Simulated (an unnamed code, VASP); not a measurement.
# ZnIn: VASP beside the unnamed code, part 2 of 2

Wanted: the spread between two codes on one cell, functional and k mesh. The cell is generated by rule, not measured, and may not be a known phase. The cell is taken from a series of runs on this material, whose earlier steps may have relaxed, scaled, displaced or heated it; both programs get it as it stands.

VASP 6.6.1 and the unnamed code.

So far: The starting structure; VASP: zone-centre phonons, PBE.

The structure was built from a prototype and need not be the compound's stable phase.

### 3. The unnamed code: zone-centre phonons, PBE

Level of this step: the unnamed code beside VASP: Kohn-Sham DFT, plane waves, PBE (unnamed code).

The unnamed code runs on its default PAW (the set named soft_2) files.

The same cell, functional, mesh and smearing now go to the unnamed code, which takes its cutoff from its data sets.

The input, input.yaml:

```yaml
crystal:
  lattice:
    - [0.0, 2.8666907552, 2.8666907552]
    - [2.8666907552, 0.0, 2.8666907552]
    - [2.8666907552, 2.8666907552, 0.0]
  atoms:
    - { symbol: In, position: [0.0, 0.0, 0.0] }
    - { symbol: Zn, position: [0.5, 0.5, 0.5] }
kpoints:
  mp_grid: { grid: [12, 12, 12] }
hamiltonian:
  xc: pbe
scf:
  occupations: { method: methfessel_paxton, width: 0.15 }
output:
  eigenvalues: true
phonons:
  method: dfpt
  qmesh: [4, 4, 4]
  temperatures: { t_max: 1000, t_step: 50 }
  qpath:
    path:
      - [[0.0, 0.0, 0.0], [0.5, 0.0, 0.5], [0.625, 0.25, 0.625]]
      - [[0.375, 0.375, 0.75], [0.0, 0.0, 0.0], [0.5, 0.5, 0.5], [0.5, 0.25, 0.75], [0.5, 0.0, 0.5]]
    npoints: 10
```

Run with:

```bash
$ dft run input.yaml --threads 4 --pin off --max-ram 8192MiB --backend cpu --events-out ev --progress --plain --runs-dir out
```

Numbers of over 12 decimals in the logs are rounded to 6 here.

Output:

```text
Engine: dft, aarch64-unknown-linux-gnu
Pseudopotentials: kind: paw
Pseudopotential: In, paw, valence charge 13, recommended cutoff 420 eV (normal), In.paw
Pseudopotential: Zn, paw, valence charge 12, recommended cutoff 420 eV (normal), Zn.paw
Functional definition: PBE
  parameter kappa = 0.804
  parameter beta = 0.066725
  exchange = pbe_x(kappa = kappa, mu = beta*pi^2/3)
  correlation = pbe_c(beta = beta)
Crystal: 2 atoms, lattice volume = 47.116 Å³
Basis set: ecut = 420 eV, 941 PW (Γ), exchange–correlation on 60×60×60 points (8 copies of the dense FFT grid, shifted against one another)
Bands: 17, of which v1, the nominal top of the filled ones, is band 13 counted from 1 (12 counted from 0)
Symmetry: 48 space group operations
k-points: 72 of 1728
Non-local potential: In, projectors of the file, l = 0: 2, l = 1: 2, l = 2: 2, l = 3: 2
Non-local potential: Zn, projectors of the file, l = 0: 2, l = 1: 2, l = 2: 3, l = 3: 1
PAW form: soft (Blöchl's): semilocal exchange-correlation on the pseudo side does not see the compensation charge
PAW one-centre angular grid: In, 590 points (default); XC on 64 Gauss nodes
PAW one-centre angular grid: Zn, 590 points (default); XC on 64 Gauss nodes
Initial density: superposition of atomic densities (neutral atoms: chi_scale 0, normalization atom), corrected by the library's trained network
Initial wavefunctions: pseudopotential atomic-orbital guess
Functional: x = pbe(κ = 0.804, μ = 0.219515), c = pbe(β = 0.066725)
SCF iter   1: F=—  HF=-8916.549909 eV  |F-HF|=—  |Δ(HF+E_count)|=         —  Δρ=1.21e-3  dr2=3.98e-4  ethr=1.77e-3  ⟨swp⟩=5.0  Hψ=5714  notcnv=0
preconditioner: auto → Kerker (q_TF=auto, 2.455 Å⁻¹)  [metal: Δε(μ)=0.080 eV  Ē_g=14.263 eV  σ=0.150 eV  W_gap=0.43  n_scr=14 (ndim 8)  ℏωp=27.0 eV  f_vac=0.000  D(μ)=0.66/eV (n_scr^D=0)]
SCF iter   2: F=—  HF=-8916.548799 eV  |F-HF|=—  |Δ(HF+E_count)|=   1.11e-3  S|Δr|=    0.00e0  Δρ=6.92e-4  dr2=1.81e-4  ethr=1.59e-6  ⟨swp⟩=2.0  Hψ=2660  notcnv=0
SCF iter   3: F=—  HF=-8916.548807 eV  |F-HF|=—  |Δ(HF+E_count)|=   8.67e-6  S|Δr|=    0.00e0  Δρ=4.26e-4  dr2=8.35e-5  ethr=7.25e-7  ⟨swp⟩=2.0  Hψ=1558  notcnv=0
SCF iter   4: F=—  HF=-8916.548871 eV  |F-HF|=—  |Δ(HF+E_count)|=   6.36e-5  S|Δr|=    0.00e0  Δρ=2.17e-4  dr2=2.65e-5  ethr=3.34e-7  ⟨swp⟩=2.9  Hψ=2062  notcnv=0
SCF iter   5: F=—  HF=-8916.548883 eV  |F-HF|=—  |Δ(HF+E_count)|=   1.22e-5  S|Δr|=    0.00e0  Δρ=9.08e-5  dr2=2.41e-6  ethr=1.06e-7  ⟨swp⟩=2.0  Hψ=1717  notcnv=0
SCF iter   6: F=—  HF=-8916.548882 eV  |F-HF|=—  |Δ(HF+E_count)|=   8.09e-7  S|Δr|=    0.00e0  Δρ=3.79e-5  dr2=3.42e-7  ethr=9.63e-9  ⟨swp⟩=2.5  Hψ=2050  notcnv=0
SCF iter   7: F=—  HF=-8916.548882 eV  |F-HF|=—  |Δ(HF+E_count)|=   9.10e-8  S|Δr|=    0.00e0  Δρ=1.52e-5  dr2=7.02e-8  ethr=1.37e-9  ⟨swp⟩=1.8  Hψ=1442  notcnv=0
SCF iter   8: F=—  HF=-8916.548882 eV  |F-HF|=—  |Δ(HF+E_count)|=   2.83e-8  S|Δr|=    0.00e0  Δρ=3.11e-6  dr2=3.89e-9  ethr=2.81e-10  ⟨swp⟩=2.0  Hψ=1933  notcnv=0
SCF iter   9: F=—  HF=-8916.548882 eV  |F-HF|=—  |Δ(HF+E_count)|=   1.49e-9  S|Δr|=    0.00e0  Δρ=3.48e-7  dr2=6.53e-11  ethr=1.55e-11  ⟨swp⟩=2.0  Hψ=2063  notcnv=0
SCF iter  10: F=-8916.548882 eV  HF=-8916.548882 eV  |F-HF|=1.82e-12  |Δ(HF+E_count)|=  5.46e-12  S|Δr|=    0.00e0  Δρ=4.29e-8  dr2=7.64e-13  ethr=1.00e-12  ⟨swp⟩=6.9  Hψ=5701  notcnv=0
SCF 1 converged in 10 iterations: F = -8916.548882 eV  dr2 = 7.64e-13
  greatest PAW one-centre occupation: 0.983 electrons in one spin orbital (limit 2), on the Zn atom at site 1 (counted from 0), in its partial waves of l = 2
phonons: the bands overlap, so this run is a metal and interpolates without the dipole-dipole term. If the crystal is really an insulator or semiconductor, its LO-TO splitting is missing
NSCF: frozen V_eff on 72 k-points
WARN: eigensolver did not converge in 5 slots of this pass, the one above among them; of largest residual over every band (k=28): 1 band(s) unlocked (lowest unlocked band 16, counted from 0; max residual 2.07e-5 eV among the unlocked bands, 2.07e-5 eV over every band); of lowest unlocked band (k=27): band 16
NSCF: frozen V_eff on 163 k-points
DFPT response loops at q = (0, 0, 0) (fractional): preconditioner auto → Kerker (q_TF=auto, 2.455 Å⁻¹) (partly filled bands, converged f_vac=0.000); β = 1.00, the filter's whole step (`scf.mixing.beta` (0.50) is not read by the response loops under this deck's `scf.mixing.preconditioner`; to damp them name `kerker` or `kerker_dos`, under which they read `scf.mixing.beta`, and type it under 1.00, their step now; both keys bind the ground state too); Broyden in place of MSR1
NSCF: frozen V_eff on 1872 k-points
DFPT response loops at q = (0, 0, 0.25) (fractional): mixed as the last ones told, above
NSCF: frozen V_eff on 952 k-points
DFPT response loops at q = (0, 0, -0.5) (fractional): mixed as the last ones told, above
NSCF: frozen V_eff on 1020 k-points
DFPT response loops at q = (0, 0.25, 0.25) (fractional): mixed as the last ones told, above
NSCF: frozen V_eff on 3456 k-points
DFPT response loops at q = (0, 0.25, -0.5) (fractional): mixed as the last ones told, above
NSCF: frozen V_eff on 1872 k-points
DFPT response loops at q = (0, 0.25, -0.25) (fractional): mixed as the last ones told, above
NSCF: frozen V_eff on 560 k-points
DFPT response loops at q = (0, -0.5, -0.5) (fractional): mixed as the last ones told, above
NSCF: frozen V_eff on 1020 k-points
DFPT response loops at q = (0.25, -0.5, -0.25) (fractional): mixed as the last ones told, above
SCF converged after 10 iterations
Stability not checked: this state was not tested for a lower state beside it, because cold or Methfessel-Paxton smearing, or corrected tetrahedra, fill the levels in a way that the test cannot read (fill_not_monotonic; see scf.lower_state_search)
Free energy (F): -8916.548882 eV
Harris-Foulkes:  -8916.548882 eV  (|F-HF|=1.82e-12)
Internal energy: -8916.550396 eV  (E = F + TS)
E sigma→0 (E₀):  -8916.549261 eV
Entropy (-TS):   0.001514 eV (0.757 meV/atom)
Fermi energy:    8.650262 eV
--- Per-component energies (eV) ---
  E_band       = -18.742116
  E_kinetic    = 371.473232
  E_local      = -2887.061362  (includes V_loc(G=0)·N_el)
  E_nonlocal   = 976.780166
  E_hartree    = 1181.294553
  E_xc         = -352.684278
  E_vxc        = -151.159954  (∫ρ·V_xc dr)
  E_paw        = -5977.282765  (= ΣΔE_a)
  E_vpaw       = -691.362952  (= ΣTr[D̂ρ^β])
  E_aug_tail   = -0.000334  (compensation charges beyond the density's cutoff)
  E_ewald      = -2229.069608
  E_smearing   = 0.001514  (= −TS)
  E_closure    = -0.000000  (closes the sum)
  Σ components = -8916.548882   (vs F -8916.548882, Δ=0.00e0)
--- Band table (eV; the first three rows and the last of 72) ---
  k-point 0: bands = [... 9 lower, 1.5033, 1.5033, 12.1284, 12.1284, 12.1284, 14.1295, 17.1907, 17.1907]
  k-point 1: bands = [... 9 lower, 1.4964, 1.4964, 11.1103, 12.1183, 12.1183, 14.7280, 16.5547, 17.2901]
  k-point 2: bands = [... 9 lower, 1.4945, 1.4945, 9.4284, 12.1115, 12.1115, 14.8569, 16.3027, 16.3027]
  k-point 71: bands = [... 9 lower, 1.5492, 4.9927, 5.6413, 6.8084, 6.8084, 14.8564, 15.0855, 17.3714]
--- Phonons (Γ-DFPT): 2 representative perturbations + reference (Σ response iterations 6) ---
  ASR residual: 6.132e-5 → 0.000e0 eV/Å²; symmetrization residual: 4.767e-6 eV/Å²
  ASR residual per site (eV/Å²): 6.37e-6 6.13e-5
  Γ frequencies (cm⁻¹): 0.00 0.00 0.00 122.90 122.90 122.90
--- Phonons (arbitrary-q DFPT): 8 irreducible q on the 4×4×4 mesh ---
  q = [0.0000, 0.0000, 0.0000] (star 1, of the zone-centre solve; hermiticity 4.12e-6, symmetrization 7.56e-12): -0.00 0.00 0.00 122.90 122.90 122.90
  q = [0.0000, 0.0000, 0.2500] (star 8, 2 solved perturbations on 936 of 1728 k-point pairs; hermiticity 1.66e-6, symmetrization 2.85e-12): 40.52 40.52 50.45 109.82 109.82 120.79
  q = [0.0000, 0.0000, -0.5000] (star 4, 2 solved perturbations on 476 of 1728 k-point pairs; hermiticity 3.10e-13, symmetrization 3.30e-12): 68.40 68.40 82.98 91.11 91.11 102.93
  q = [0.0000, 0.2500, 0.2500] (star 6, 4 solved perturbations in 1608 linear systems a pass and spin channel, the states on 510 of 1728 k-point pairs; hermiticity 2.26e-6, symmetrization 8.02e-13): -20.43 -20.43 72.86 103.18 129.12 129.12
  q = [0.0000, 0.2500, -0.5000] (star 24, 4 solved perturbations in 5328 linear systems a pass and spin channel, the states on 1728 of 1728 k-point pairs; hermiticity 1.01e-5, symmetrization 1.16e-12): -10.90 23.85 25.95 122.11 122.89 130.49
  q = [0.0000, 0.2500, -0.2500] (star 12, 4 solved perturbations in 2892 linear systems a pass and spin channel, the states on 936 of 1728 k-point pairs; hermiticity 9.56e-6, symmetrization 4.95e-13): -30.60 67.81 76.55 90.88 99.34 134.98
  q = [0.0000, -0.5000, -0.5000] (star 3, 4 solved perturbations in 886 linear systems a pass and spin channel, the states on 280 of 1728 k-point pairs; hermiticity 2.83e-6, symmetrization 6.97e-13): -28.81 -20.87 -20.87 137.20 137.20 146.44
  q = [0.2500, -0.5000, -0.2500] (star 6, 4 solved perturbations in 1544 linear systems a pass and spin channel, the states on 510 of 1728 k-point pairs; hermiticity 1.09e-6, symmetrization 3.77e-12): -32.51 -32.51 75.11 96.33 140.71 140.71
  sum rule: each row above includes the acoustic sum rule's correction from the zone centre's row sums; it moved no ω² by more than (0.51 cm⁻¹)²
  mesh force constants: q→R imaginary residual 9.84e-18; ASR residual 6.132e-5 → 0.000e0 eV/Å²; symmetrization residual 2.220e-15 eV/Å²
  interpolated dispersion: 62 rows × 6 modes
  density of states and harmonic sums: on the 20×20×20 q-mesh, interpolated from the force constants of a 4×4×4 supercell (no non-analytic term)
  largest difference from the sums on the solved wave vectors: F 3.48e-2 eV, S 4.31e-5 and C_V 8.27e-6 eV/K
  zero-point energy: 0.027859 eV/cell   skipped modes (ω ≤ 0): 265, of them read as no rigid motion or as one in doubt: 262 (1.029e0 modes/cell left out, lowest -39.83 cm⁻¹)   left out of the sums: 1.72e-1 of the cell's modes: C_V's classical limit lies that fraction below 3 k_B per atom; for a crystal, a wire or a layer, F and S can be off by more, and a phonons.interpolated_qmesh denser along its periods is the remedy for the sampling
```

Elapsed: 4.9 min, on 4 threads of Arm Neoverse V2, shared host; peak memory 3.5 GiB.

The column dr2 measures how far the density is from self-consistency, as an energy; F and HF (Harris–Foulkes) agree once it is small.

### 4. Differences

Known differences besides the potentials themselves: VASP's run holds the zone centre alone; the cutoff is 420 eV in the unnamed code and 500 eV in VASP. Total energies have different zeros and are not compared.

Compared:

| quantity | unnamed code | VASP | difference |
| --- | --- | --- | --- |
| optical mode 1 to 3 (cm⁻¹) | 122.9 | 123.7 | -0.63 % |

Modes are paired by rising frequency, not by their patterns, so a pair may set unlike modes beside each other; they are those without the splitting of longitudinal modes.

### 5. Outcome

| Quantity | Value |
| --- | --- |
| r.m.s. difference of the optical zone-centre modes, each program's sorted by frequency (zone-centre phonons, PBE) | 0.78 cm⁻¹ |
| difference in optical mode 1 to 3 (zone-centre phonons, PBE) | -0.6 % |

The r.m.s. difference of the optical zone-centre modes, each program's sorted by frequency is 0.78 cm⁻¹ (zone-centre phonons, PBE). Among the rows given in per cent, the largest difference of the zone-centre phonons, PBE pair is in optical mode 1 to 3, -0.6 %. How closely two codes agree says nothing of how well the functional describes the real material.

[Lines on the potential files, build, host, timing and source positions are cut from VASP's logs without a mark.]

[Logs are printed without paths, hosts, clocks, repeated set-up lines and the standing remarks that a program may print on its own settings, such as how far it seeks lower states.]

[Hosts, paths, dates, database ids (printed as entryN), source tags and the programs' standing remarks are cut or masked in the printed files.]

[VASP runs that did not converge can be left out without a line of their own.]
